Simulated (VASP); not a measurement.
Output of a VASP run:

**OSZICAR**
```
...
DAV:   1    -0.583511314247E+02   -0.10066E-02   -0.60601E-02  1759   0.119E+00    0.537E-02
DAV:   2    -0.583511454704E+02   -0.14046E-04   -0.16917E-03  2322   0.272E-01    0.375E-02
DAV:   3    -0.583510162031E+02    0.12927E-03   -0.42158E-04  2211   0.154E-01    0.209E-02
DAV:   4    -0.583510144101E+02    0.17930E-05   -0.14025E-04  2149   0.614E-02    0.612E-03
DAV:   5    -0.583510159078E+02   -0.14977E-05   -0.12300E-05  1440   0.196E-02
   4 F= -.58351016E+02 E0= -.58351154E+02  d E =-.763326E-01
       N       E                     dE             d eps       ncg     rms          rms(c)
DAV:   1    -0.583599614920E+02   -0.89471E-02   -0.22651E-01  1791   0.233E+00    0.125E-01
DAV:   2    -0.583590630987E+02    0.89839E-03   -0.79980E-03  2057   0.534E-01    0.551E-02
DAV:   3    -0.583589814780E+02    0.81621E-04   -0.97222E-04  2227   0.157E-01    0.215E-02
DAV:   4    -0.583589682567E+02    0.13221E-04   -0.18720E-04  2249   0.100E-01    0.148E-02
DAV:   5    -0.583589538389E+02    0.14418E-04   -0.52734E-05  2135   0.523E-02    0.468E-03
DAV:   6    -0.583589550828E+02   -0.12438E-05   -0.11507E-05  1367   0.175E-02
   5 F= -.58358955E+02 E0= -.58359042E+02  d E =-.793917E-02
       N       E                     dE             d eps       ncg     rms          rms(c)
DAV:   1    -0.583608657173E+02   -0.19119E-02   -0.97853E-02  1806   0.153E+00    0.832E-02
DAV:   2    -0.583604698921E+02    0.39583E-03   -0.34614E-03  2034   0.352E-01    0.368E-02
DAV:   3    -0.583604351999E+02    0.34692E-04   -0.43346E-04  2253   0.106E-01    0.146E-02
DAV:   4    -0.583604274078E+02    0.77921E-05   -0.86994E-05  2240   0.689E-02
   6 F= -.58360427E+02 E0= -.58360440E+02  d E =-.941150E-02
       N       E                     dE             d eps       ncg     rms          rms(c)
DAV:   1    -0.583624936151E+02   -0.20584E-02   -0.55478E-02  1798   0.111E+00    0.618E-02
DAV:   2    -0.583622724666E+02    0.22115E-03   -0.21975E-03  2055   0.277E-01    0.260E-02
DAV:   3    -0.583622718528E+02    0.61380E-06   -0.22338E-04  2220   0.109E-01    0.160E-02
DAV:   4    -0.583622556490E+02    0.16204E-04   -0.10664E-04  2195   0.705E-02    0.785E-03
DAV:   5    -0.583622551926E+02    0.45632E-06   -0.19198E-05  1684   0.236E-02
   7 F= -.58362255E+02 E0= -.58362296E+02  d E =-.182778E-02
       N       E                     dE             d eps       ncg     rms          rms(c)
DAV:   1    -0.583635123395E+02   -0.12567E-02   -0.97258E-02  1780   0.146E+00    0.793E-02
DAV:   2    -0.583631468563E+02    0.36548E-03   -0.36533E-03  2062   0.355E-01    0.336E-02
DAV:   3    -0.583631452474E+02    0.16088E-05   -0.38440E-04  2226   0.147E-01    0.216E-02
DAV:   4    -0.583631113984E+02    0.33849E-04   -0.18794E-04  2188   0.940E-02    0.999E-03
DAV:   5    -0.583631106840E+02    0.71448E-06   -0.35540E-05  2055   0.311E-02
   8 F= -.58363111E+02 E0= -.58363159E+02  d E =-.268328E-02
       N       E                     dE             d eps       ncg     rms          rms(c)
DAV:   1    -0.583638116502E+02   -0.70025E-03   -0.21798E-02  1754   0.707E-01    0.374E-02
DAV:   2    -0.583637811937E+02    0.30457E-04   -0.65876E-04  2241   0.166E-01    0.200E-02
DAV:   3    -0.583637284859E+02    0.52708E-04   -0.19292E-04  2226   0.112E-01    0.133E-02
DAV:   4    -0.583637200177E+02    0.84682E-05   -0.48098E-05  2167   0.391E-02
   9 F= -.58363720E+02 E0= -.58363745E+02  d E =-.609334E-03
```

**OUTCAR**
```
------------------------ aborting loop because EDIFF is reached ----------------------------------------
  FORCE on cell =-STRESS in cart. coord.  units (eV):
  Direction    XX          YY          ZZ          XY          YZ          ZX
  --------------------------------------------------------------------------------------
  Total       -0.9721958      0.6792427     -0.9785585      0.0000000      0.0000000      0.0000000
  in kB       -6.3214027      4.4165658     -6.3627739      0.0000000      0.0000000      0.0000000
  external PRESSURE =      -2.7558703 kB  Pullay stress =       0.0000000 kB
  volume of cell :      246.41
      direct lattice vectors                 reciprocal lattice vectors
     3.557712555  0.000000000  0.000000000     0.281079481  0.000000000  0.000000000
     0.000000000  2.266838069  0.000000000     0.000000000  0.441143112  0.000000000
     0.000000000  0.000000000 30.553398732     0.000000000  0.000000000  0.032729583
 POSITION                                       TOTAL-FORCE (eV/Angst)
 -----------------------------------------------------------------------------------
      0.88943      1.13342      8.69122         0.000000     -0.000000      0.008671
      2.66828      0.00000      8.20672        -0.000000     -0.000000      0.010901
      0.88943      0.00000     10.63331         0.000000     -0.000000      0.017952
      2.66828      1.13342     10.08610        -0.000000      0.000000      0.017526
      0.88943      1.13342     12.61760         0.000000     -0.000000      0.022035
      2.66828      0.00000     12.01275        -0.000000      0.000000      0.016924
      0.88943      0.00000     14.61929         0.000000      0.000000      0.007552
      2.66828      1.13342     13.95347         0.000000      0.000000      0.016884
      0.88943      1.13342     16.59993        -0.000000      0.000000     -0.016884
      2.66828      0.00000     15.93411         0.000000      0.000000     -0.007552
      0.88943      0.00000     18.54065        -0.000000      0.000000     -0.016924
      2.66828      1.13342     17.93580         0.000000      0.000000     -0.022035
      0.88943      1.13342     20.46730         0.000000     -0.000000     -0.017526
      2.66828      0.00000     19.92009         0.000000      0.000000     -0.017952
      0.88943      2.26684     22.34668         0.000000      0.000000     -0.010901
      2.66828      1.13342     21.86218         0.000000      0.000000     -0.008671
 -----------------------------------------------------------------------------------
    total drift:                               -0.000000     -0.000000     -0.000000
  FREE ENERGIE OF THE ION-ELECTRON SYSTEM (eV)
  ---------------------------------------------------
  free  energy   TOTEN  =       -58.3637200177 eV

  energy  without entropy=      -58.3637960585  energy(sigma->0) =      -58.36374536

 reached required accuracy - stopping structural energy minimisation
```
(Selected blocks of OUTCAR.)

### POSCAR
```
Be(100) slab
1
    3.5577125545     0.0000000000     0.0000000000
    0.0000000000     2.2668380689     0.0000000000
    0.0000000000     0.0000000000    30.5533987323
Be
16
Direct
  0.2500000000   0.5000000000   0.2858240000
  0.7500000000   0.0000000000   0.2644070000
  0.2500000000   0.0000000000   0.3500770000
  0.7500000000   0.5000000000   0.3286590000
  0.2500000000   0.5000000000   0.4143300000
  0.7500000000   0.0000000000   0.3929120000
  0.2500000000   0.0000000000   0.4785820000
  0.7500000000   0.5000000000   0.4571650000
  0.2500000000   0.5000000000   0.5428350000
  0.7500000000   0.0000000000   0.5214180000
  0.2500000000   0.0000000000   0.6070880000
  0.7500000000   0.5000000000   0.5856700000
  0.2500000000   0.5000000000   0.6713410000
  0.7500000000   0.0000000000   0.6499230000
  0.2500000000   0.0000000000   0.7355930000
  0.7500000000   0.5000000000   0.7141760000
```

Task: Reconstruct the remaining input files.

Result: This is not unique; one that fits is the input of the run itself, PBE GGA, plane waves, VASP's PBE PAW potentials (set 64).

INCAR:
```
GGA = PE
LREAL = .FALSE.   ! projection in real space or not
NELM = 100   ! most electronic steps
IBRION = 2   ! conjugate gradients
EDIFFG = -0.03
ISIF = 2
ENCUT = 400   ! plane-wave cut-off (eV)
NELMIN = 4
LWAVE = .TRUE.
SYSTEM = Be(100) slab
PREC = Normal
DIPOL = 0.5 0.5 0.5
LDIPOL = .TRUE.
SIGMA = 0.1   ! width (eV)
ISMEAR = 1
LCHARG = .FALSE.
NSW = 50   ! most ionic steps
EDIFF = 1E-5
ALGO = Normal   ! blocked Davidson
LASPH = .TRUE.
IDIPOL = 3
```

File KPOINTS:
```
Regular mesh
0
gamma
  8 12 1
0 0 0
```

POTCAR, in this order: Be (PBE.64 set). Program: vasp_std.

The cell is a thin slab with vacuum, built from Be (hcp): (100) face.
